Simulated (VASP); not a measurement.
All values below come from PBEsol GGA, VASP's PBE PAW potentials (set 64) (plane waves; VASP 6.6.1).

VASP input:

File POSCAR:
```
MoS2
1
    1.5334027158    -2.6559307225     0.0000000000
    1.5334027158     2.6559307225     0.0000000000
   -0.0000000000     0.0000000000    11.3390907063
Mo S
2 4
Direct
  0.3333330000   0.6666670000   0.2500000000
  0.6666670000   0.3333330000   0.7500000000
  0.3333330000   0.6666670000   0.8883237630
  0.6666670000   0.3333330000   0.3883237630
  0.6666670000   0.3333330000   0.1116762370
  0.3333330000   0.6666670000   0.6116762370
```

**INCAR**
```
! general
SYSTEM   =  MoS2
PREC     =  Accurate
ENCUT    =  500
LREAL    =  F
LASPH    =  T

! electronic loop
EDIFF    =  1E-6
NELM     =  100
ALGO     =  Normal
LMAXMIX  =  4

! smearing
ISMEAR   =  0
SIGMA    =  0.05

! functional
GGA      =  PS

! ions
IBRION   =  2
NSW      =  40
ISIF     =  3
EDIFFG   =  -0.02
PSTRESS  =  100

! output
LWAVE    =  F
LCHARG   =  F
```

### KPOINTS
```
Regular mesh
0
gamma
 8 8 2
```

POTCAR, in this order: Mo_sv S (PBE.64 set). Program: vasp_std.

Without a dispersion term in the relaxation, distances and binding between the weakly bound layers, chains or molecules are unreliable, and so is what depends on them.

### Question
What does the run give for the energy per atom (σ→0), without the pressure–volume term?

### Answer

```
Property                        Value
---------------------  --------------
energy per atom (σ→0)  -7.759 eV/atom
```

File OSZICAR:
```
...
DAV:  10    -0.465561856019E+02    0.93700E-02   -0.66831E-02  1491   0.147E+00    0.336E-01
DAV:  11    -0.465561419644E+02    0.43638E-04   -0.31807E-03  1535   0.311E-01    0.240E-01
DAV:  12    -0.465561022623E+02    0.39702E-04   -0.25234E-04  1457   0.840E-02    0.127E-01
DAV:  13    -0.465560810437E+02    0.21219E-04   -0.18531E-04  1578   0.709E-02    0.416E-02
DAV:  14    -0.465560829550E+02   -0.19112E-05   -0.18133E-05  1457   0.250E-02    0.362E-02
DAV:  15    -0.465560816240E+02    0.13309E-05   -0.30754E-06  1190   0.115E-02    0.119E-02
DAV:  16    -0.465560812625E+02    0.36154E-06   -0.15266E-06  1098   0.637E-03
   1 F= -.40791462E+02 E0= -.40791462E+02  d E =-.407915E+02
```

The compound is MoS2 in the 2H layered structure. It was relaxed first under an external pressure of 10 GPa. With PSTRESS set, F and E0 in the last line of OSZICAR include the pressure–volume term, so they are enthalpies; the energy per atom leaves that term out.
